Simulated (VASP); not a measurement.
Consider the following.

```xyz
3
Lattice="0.0000 3.2044 3.2044 3.2044 0.0000 3.2044 3.2044 3.2044 0.0000" Properties=species:S:1:pos:R:3 pbc="T T T"
Mg     1.6022     1.6022     1.6022
Mg     4.8066     4.8066     4.6066
Ge     0.0000     3.2044     3.2044
```

Method: PBE GGA, VASP's PBE PAW potentials (set 64) (plane waves; VASP 6.6.1). Run with 480 eV cut-off, 8×8×8 Γ-centred mesh, Gaussian smearing of 0.050 eV, potentials Mg Ge_d.

Task: Give the force on each atom (eV/Å).

Result: 
```
atom     Fx     Fy      Fz
----  -----  -----  ------
Mg1   0.000  0.000  -0.336
Mg2   0.000  0.000   0.802
Ge3   0.000  0.000  -0.466
```

Task: Give the stress tensor in GPa (positive for a compressed cell).

Result: 
```
 0.35  -0.78   0.00
-0.78   0.35   0.00
 0.00   0.00   0.89
```
The pressure is its mean diagonal, 0.53 GPa.

The compound is Mg2Ge in the antifluorite structure. This cell was strained or had an atom moved on purpose.
